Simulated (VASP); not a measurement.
# SrHgO3 (Pm-3m) in VASP: relaxation of cell and atoms with PBEsol

Aim: the relaxation of cell and atoms of SrHgO3 with PBEsol.

All numbers are computed with VASP 6.6.1; they aren't measurements. Logs are shortened: lines on timing, memory, paths and dates and some standing lists are left out, and cuts for length are marked.

## Step 1: The cell of the first run

Symmetry: Pm-3m, No. 221, cubic system. The conventional cell has a = 4.240 Å, b = 4.240 Å, c = 4.240 Å, α = 90.00°, β = 90.00°, γ = 90.00°. Within 3.9 Å of Sr (site symmetry m-3m) lie 12 O at 3.00 Å and 8 Hg at 3.67 Å. Hg (site symmetry m-3m) has 6 O at 2.12 Å within 2.8 Å. O (site symmetry 4/mmm) has 2 Hg at 2.12 Å within 2.8 Å.

## Step 2: Relaxation of cell and atoms, PBEsol

Contents of INCAR:

```
PREC = Accurate ; ENCUT = 600
EDIFF = 1E-7 ; ISMEAR = 0
SIGMA = 0.1 ; LREAL = False
LASPH = True ; NELM = 120
ALGO = Normal ; ISIF = 3
LWAVE = False ; LCHARG = False
GGA = PS ; IBRION = 2
NSW = 60 ; EDIFFG = -0.01
GGA_COMPAT = False ; NELMIN = 4
```

Contents of KPOINTS:

```
regular mesh
0
Gamma
  5 5 5
```

Contents of POSCAR:

```
SrHgO3
1.0
    4.2400000000      0.0000000000      0.0000000000
    0.0000000000      4.2400000000      0.0000000000
    0.0000000000      0.0000000000      4.2400000000
Sr Hg O
1 1 3
Direct
    0.0000000000      0.0000000000      0.0000000000
    0.5000000000      0.5000000000      0.5000000000
    0.5000000000      0.5000000000      0.0000000000
    0.0000000000      0.5000000000      0.5000000000
    0.5000000000      0.0000000000      0.5000000000
```

Potentials or basis: VASP PAW PBE potentials, release 64 (Sr_sv, Hg, O).

Run with:

```sh
> cat potpaw_PBE.64/Sr_sv/POTCAR potpaw_PBE.64/Hg/POTCAR potpaw_PBE.64/O/POTCAR > POTCAR
> mpirun -np 1 vasp_std > vasp.out
```

OUTCAR:

```text
PREC = Accurate
   ENCUT = 600
   EDIFF = 1E-7
   ISMEAR = 0
   LREAL = False
   LASPH = True
   NELM = 120
   ISIF = 3
   GGA = PS
   IBRION = 2
   NSW = 60
   EDIFFG = -0.01
   NELMIN = 4

 ion  position               nearest neighbor table
   1  0.000  0.000  0.000-   3 3.00   4 3.00   5 3.00   4 3.00   5 3.00   3 3.00   4 3.00   4 3.00
                             3 3.00   5 3.00   5 3.00   3 3.00   2 3.67   2 3.67   2 3.67   2 3.67
   2  0.500  0.500  0.500-   3 2.12   4 2.12   5 2.12   3 2.12   5 2.12   4 2.12   1 3.67   1 3.67
                             1 3.67   1 3.67   1 3.67   1 3.67   1 3.67   1 3.67
   3  0.500  0.500  0.000-   2 2.12   2 2.12   1 3.00   1 3.00   1 3.00   1 3.00
   4  0.000  0.500  0.500-   2 2.12   2 2.12   1 3.00   1 3.00   1 3.00   1 3.00
   5  0.500  0.000  0.500-   2 2.12   2 2.12   1 3.00   1 3.00   1 3.00   1 3.00

  LATTYP: Found a simple cubic cell.
 ALAT       =     4.2400000000

  Lattice vectors:

 A1 = (   4.2400000000,   0.0000000000,   0.0000000000)
 A2 = (   0.0000000000,   4.2400000000,   0.0000000000)
 A3 = (   0.0000000000,   0.0000000000,   4.2400000000)

Analysis of symmetry for initial positions (statically):
=====================================================================
 Subroutine PRICEL returns:
 Original cell was already a primitive cell.

 Routine SETGRP: Setting up the symmetry group for a
 simple cubic supercell.

 Subroutine GETGRP returns: Found 48 space group operations
 (whereof 48 operations were pure point group operations)
 out of a pool of 48 trial point group operations.

The static configuration has the point symmetry O_h .

Analysis of symmetry for dynamics (positions and initial velocities):
=====================================================================
 Subroutine PRICEL returns:
 Original cell was already a primitive cell.

 Routine SETGRP: Setting up the symmetry group for a
 simple cubic supercell.

 Subroutine GETGRP returns: Found 48 space group operations
 (whereof 48 operations were pure point group operations)
 out of a pool of 48 trial point group operations.

The dynamic configuration has the point symmetry O_h .

 Subroutine INISYM returns: Found 48 space group operations
 (whereof 48 operations are pure point group operations),
 and found     1 'primitive' translations

----------------------------------------------------------------------------------------

                                     Primitive cell

  volume of cell :      76.2250

  direct lattice vectors                    reciprocal lattice vectors
     4.240000000  0.000000000  0.000000000     0.235849057  0.000000000  0.000000000
     0.000000000  4.240000000  0.000000000     0.000000000  0.235849057  0.000000000
     0.000000000  0.000000000  4.240000000     0.000000000  0.000000000  0.235849057

  length of vectors
     4.240000000  4.240000000  4.240000000     0.235849057  0.235849057  0.235849057

  position of ions in fractional coordinates (direct lattice)
     0.000000000  0.000000000  0.000000000
     0.500000000  0.500000000  0.500000000
     0.500000000  0.500000000  0.000000000
     0.000000000  0.500000000  0.500000000
     0.500000000  0.000000000  0.500000000

  ion indices of the primitive-cell ions
   primitive index   ion index
                 1           1
                 2           2
                 3           3
                 4           4
                 5           5

----------------------------------------------------------------------------------------

 KPOINTS: regular mesh

Automatic generation of k-mesh.
 Grid dimensions read from file:
 generate k-points for:    5    5    5

 Generating k-lattice:

  Cartesian coordinates                     Fractional coordinates (reciprocal lattice)
     0.047169811  0.000000000  0.000000000     0.200000000  0.000000000  0.000000000
     0.000000000  0.047169811  0.000000000     0.000000000  0.200000000  0.000000000
     0.000000000  0.000000000  0.047169811     0.000000000  0.000000000  0.200000000

  Length of vectors
     0.047169811  0.047169811  0.047169811

  Shift w.r.t. Gamma in fractional coordinates (k-lattice)
     0.000000000  0.000000000  0.000000000

 Subroutine IBZKPT returns following result:
 ===========================================

 Found     10 irreducible k-points:

 Following reciprocal coordinates:
            Coordinates               Weight
  0.000000  0.000000  0.000000      1.000000
  0.200000  0.000000  0.000000      6.000000
  0.400000  0.000000  0.000000      6.000000
  0.200000  0.200000  0.000000     12.000000
  0.400000  0.200000  0.000000     24.000000
  0.400000  0.400000  0.000000     12.000000
  0.200000  0.200000  0.200000      8.000000
  0.400000  0.200000  0.200000     24.000000
  0.400000  0.400000  0.200000     24.000000
  0.400000  0.400000  0.400000      8.000000
   k-points           NKPTS =     10   k-points in BZ     NKDIM =     10   number of bands    NBANDS=     24
   number of dos      NEDOS =    301   number of ions     NIONS =      5
   total plane-waves  NPLWV =  46656
   dimension x,y,z NGX =    36 NGY =   36 NGZ =   36
   dimension x,y,z NGXF=    72 NGYF=   72 NGZF=   72
   ions per type =               1   1   3
   NGX,Y,Z   is equivalent  to a cutoff of  14.12, 14.12, 14.12 a.u.
   NGXF,Y,Z  is equivalent  to a cutoff of  28.23, 28.23, 28.23 a.u.
 SYSTEM =  unknown system
   PREC   = accura    normal or accurate (medium, high low for compatibility)
   ISTART =      0    job   : 0-new  1-cont  2-samecut
   ICHARG =      2    charge: 1-file 2-atom 10-const
   ISPIN  =      1    spin polarized calculation?
   LNONCOLLINEAR =      F non collinear calculations
   LSORBIT =      F    spin-orbit coupling
   LASPH  =      T    aspherical Exc in radial PAW
   ENCUT  =  600.0 eV  44.10 Ry    6.64 a.u.   8.47  8.47  8.47*2*pi/ulx,y,z
   NELM   =    120;   NELMIN=  4; NELMDL= -5     # of ELM steps
   EDIFF  = 0.1E-06   stopping-criterion for ELM
   LREAL  =      F    real-space projection
   EDIFFG = -.1E-01   stopping-criterion for IOM
   NSW    =     60    number of steps for IOM
   IBRION =      2    ionic relax: 0-MD 1-quasi-New 2-CG
   NFREE  =      1    steps in history (QN), initial steepest desc. (CG)
   ISIF   =      3    stress and relaxation
   ISYM   =      2    0-nonsym 1-usesym 2-fastsym
   POTIM  = 0.5000    time-step for ionic-motion
   TEBEG  =    0.0;   TEEND  =   0.0 temperature during run
   PSTRESS=    0.0 pullay stress
   NELECT =      40.0000    total number of electrons
   NUPDOWN=      -1.0000    fix difference up-down
   EMIN   =  10.00;   EMAX   =-10.00  energy-range for DOS
   EFERMI =   0.00;   METHOD = LEGACY
   ISMEAR =     0;   SIGMA  =   0.10  broadening in eV -4-tet -1-fermi 0-gaus
   EFERMI_NEDOS =   21; number of points for ismear=-14 and -15
   IALGO  =     38    algorithm
   IMIX   =      4    mixing-type and parameters
     AMIX     =   0.40;   BMIX     =  1.00
     AMIX_MAG =   1.60;   BMIX_MAG =  1.00
  volume/ion in A,a.u.               =      15.25       102.88
  Fermi-wavevector in a.u.,A,eV,Ry     =   1.320471  2.495329 23.723724  1.743644
  Thomas-Fermi vector in A             =   2.450295
   LORBIT       =      0    0 simple, 1 ext, 2 COOP (PROOUT), +10 PAW based schemes
   GGA     = PS    functional components
   LHFCALC =     F    Hartree Fock is set to
   AEXX    =    0.0000 exact exchange contribution
   IVDW    =     0    specifies the selected vdW correction
   LEPSILON=     F    determine dielectric tensor
   LRPA    =     F    only Hartree local field effects (RPA)
 conjugate gradient relaxation of ions
 non-spin polarized calculation
 Gauss-broadening in eV      SIGMA  =   0.10
  energy-cutoff  :      600.00
  volume of cell :       76.23
 maximum number of plane-waves:      2558
 NGX is ok and might be reduce to    36
   NGX = 17   NGY = 17   NGZ = 17

--------------------------------------- Ionic step        1  -------------------------------------------

 number of electron      40.0000021 magnetization

 Free energy of the ion-electron system (eV)
  ---------------------------------------------------
  ext. energy  EPLUGINS =         0.00000000
  ---------------------------------------------------
  free energy    TOTEN  =       -22.97692298 eV

  energy without entropy =      -22.95306839  energy(sigma->0) =      -22.96499569

------------------------ aborting loop because EDIFF is reached ----------------------------------------

  FORCE on cell =-STRESS in cart. coord.  units (eV):
  Direction    XX          YY          ZZ          XY          YZ          ZX
  --------------------------------------------------------------------------------------
  -------------------------------------------------------------------------------------
  Total       -2.3973762     -2.3973762     -2.3973762      0.0000000     -0.0000000      0.0000000
  in kB      -50.3905612    -50.3905612    -50.3905612      0.0000000     -0.0000000      0.0000000
  external PRESSURE =     -50.3905612 kB  Pullay stress =       0.0000000 kB
[... 24 lines left out ...]
  energy  without entropy=      -22.9530683936  energy(sigma->0) =      -22.96499569

--------------------------------------- Ionic step        2  -------------------------------------------

 number of electron      39.9999991 magnetization

 E-fermi :   1.9891     XC(G=0): -10.9235

 val. band max:        1.9456562902   @ k =   0.2000   0.2000   0.0000
 cond. band min:       2.0510569887   @ k =   0.4000   0.4000   0.2000
 fundamental gap:      0.1054006985
 Fermi energy:         1.9890742357

 k-point     1 :       0.0000    0.0000    0.0000
  band No.  band energies     occupation
      1     -31.2121      2.00000
      2     -15.7836      2.00000
      3     -14.8625      2.00000
      4     -14.8625      2.00000
      5     -13.1791      2.00000
      6     -13.1791      2.00000
[... 295 lines left out ...]
  energy  without entropy=      -23.0101585703  energy(sigma->0) =      -23.01825240

--------------------------------------- Ionic step        3  -------------------------------------------

 number of electron      39.9999999 magnetization

 Free energy of the ion-electron system (eV)
  ---------------------------------------------------
  ext. energy  EPLUGINS =         0.00000000
  ---------------------------------------------------
  free energy    TOTEN  =       -23.03791956 eV

  energy without entropy =      -23.01920469  energy(sigma->0) =      -23.02856213

 E-fermi :   1.7848     XC(G=0): -10.8152

 val. band max:        1.7521723667   @ k =   0.2000   0.2000   0.0000
 cond. band min:       1.8331731276   @ k =   0.4000   0.4000   0.2000
 fundamental gap:      0.0810007609
 Fermi energy:         1.7848013876

 k-point     1 :       0.0000    0.0000    0.0000
  band No.  band energies     occupation
      1     -31.4315      2.00000
      2     -15.8192      2.00000
      3     -14.9230      2.00000
      4     -14.9230      2.00000
      5     -13.3914      2.00000
      6     -13.3914      2.00000
[... 291 lines left out ...]
  FREE ENERGIE OF THE ION-ELECTRON SYSTEM (eV)
  ---------------------------------------------------
  free  energy   TOTEN  =       -23.0379195638 eV

  energy  without entropy=      -23.0192046867  energy(sigma->0) =      -23.02856213

 reached required accuracy - stopping structural energy minimisation
```

It took 94 s on 1 thread of Intel Xeon 8481C, shared host; peak memory 0.24 GiB.

Results:

| Property | Result |
| --- | --- |
| Free energy | -23.0379 eV |
| Relaxed volume | 14.51 Å³/atom |
| Relaxed cell | a = 4.171 Å, b = 4.171 Å, c = 4.171 Å, α = 90.00°, β = 90.00°, γ = 90.00° |
| Space group after relaxing (to 0.1 Å) | Pm-3m (No. 221) |
| Energy gained by relaxing | 12.2 meV/atom |
| Ionic steps | 3 |
| Pressure after relaxing | 0.0 GPa |
| Band gap on the k mesh | zero (bands 20 and 21 overlap by 2.97 eV) |

Step by step:
| step | energy change (eV) | largest force (eV/Å) | pressure (GPa) | volume (Å³) |
| --- | --- | --- | --- | --- |
| 1 | 0.0000 | 0.0000 | -5.04 | 76.23 |
| 2 | -0.0494 | 0.0000 | 2.55 | 71.06 |
| 3 | -0.0610 | 0.0000 | 0.00 | 72.54 |

Final structure:
```
CELL_PARAMETERS angstrom
4.17063 0.00000 0.00000
0.00000 4.17063 0.00000
0.00000 0.00000 4.17063
ATOMIC_POSITIONS crystal
Sr 0.00000 0.00000 0.00000
Hg 0.50000 0.50000 0.50000
O 0.50000 0.50000 0.00000
O 0.00000 0.50000 0.50000
O 0.50000 0.00000 0.50000
```

Caveat: the PAW data sets were made with another functional, which shifts forces and pressure a little; spin-orbit coupling is left out, which moves the levels of the heavy elements.

The gap in the log of VASP goes by the Fermi energy; the results here count the filled bands.